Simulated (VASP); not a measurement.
Level of theory: LDA (Ceperley-Alder, Perdew-Zunger), VASP's LDA PAW potentials (set 64) (plane waves; VASP).

VASP ran on this input.

### INCAR
```
SYSTEM = LiF
PREC = Accurate
ENCUT = 620
EDIFF = 1E-6
NELM = 100
ALGO = Normal
LREAL = .FALSE.
LASPH = .TRUE.
ISMEAR = 0
SIGMA = 0.05
LWAVE = .FALSE.
LCHARG = .FALSE.
IBRION = 2
ISIF = 3
NSW = 40
EDIFFG = -0.02
PSTRESS = 450
```

### POSCAR
```
LiF
1
    0.0000000000     1.7759219991     1.7759219991
    1.7759219991    -0.0000000000     1.7759219991
    1.7759219991     1.7759219991     0.0000000000
Li F
1 1
Direct
  0.0000000000   0.0000000000   0.0000000000
  0.5000000000   0.5000000000   0.5000000000
```

KPOINTS:
```
Automatic mesh
0
Gamma
13 13 13
0 0 0
```

POTCAR, in this order: Li_sv F (LDA.64 set). Program: vasp_std.

Task: What does the run give for the energy per atom (σ→0), pressure?

Result: 
```
Item                            Value
---------------------  --------------
energy per atom (σ→0)  -5.039 eV/atom
pressure                    45.19 GPa
```

File OSZICAR:
```
...
DAV:   5    -0.106269336440E+02   -0.30527E-04   -0.30526E-04  1986   0.107E-01    0.458E+00
DAV:   6    -0.100871287654E+02    0.53980E+00   -0.23382E+00  1597   0.133E+01    0.125E+00
DAV:   7    -0.100799621609E+02    0.71666E-02   -0.40553E-02  1910   0.207E+00    0.809E-01
DAV:   8    -0.100784364634E+02    0.15257E-02   -0.85363E-03  1999   0.120E+00    0.883E-02
DAV:   9    -0.100784186531E+02    0.17810E-04   -0.78694E-04  1670   0.346E-01    0.416E-02
DAV:  10    -0.100784198414E+02   -0.11883E-05   -0.61065E-05  1691   0.820E-02    0.262E-03
DAV:  11    -0.100784198563E+02   -0.14870E-07   -0.99632E-07  1495   0.150E-02
   1 F= -.69320948E+01 E0= -.69320948E+01  d E =-.693209E+01
```

The compound is LiF in the rock salt structure. It was relaxed first under an external pressure of 45 GPa.
